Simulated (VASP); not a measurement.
Given:

```yaml
crystal:
  lattice:
    - [0.00000, 2.98864, 2.98864]
    - [2.98864, 0.00000, 2.98864]
    - [2.98864, 2.98864, 0.00000]
  atoms:
    - { symbol: Sr, position: [0.00000, 0.00000, 0.00000] }
    - { symbol: S, position: [0.50000, 0.50000, 0.50000] }
```

Calculation: PBEsol GGA, VASP's PBE PAW potentials (set 64) (plane waves; VASP). Numerical set-up: 400 eV cut-off, Gaussian smearing of 0.050 eV, potentials Sr_sv S.

### Question
Give the energies of bands 6 to 11 at the high-symmetry points, in eV from the valence-band maximum.

### Answer

```
band     Γ      X      U      L      W
----  ----  -----  -----  -----  -----
6     0.00  -1.47  -1.48  -2.65  -1.38
7     0.00  -0.48  -1.35  -1.14  -1.19
8     0.00  -0.48  -0.83  -1.14  -1.19
9     3.59   2.28   3.62   5.27   4.82
10    4.31   6.15   6.69   6.41   4.82
11    4.31   6.44   7.17   7.08   6.67
```

The gap is indirect, 2.28 eV, from the valence maximum at Γ to the conduction minimum at X.

The structure was generated: SrS was put into the rock salt type (Fm-3m), which need not be its known phase. It was relaxed first, which changed the volume by -22 %.
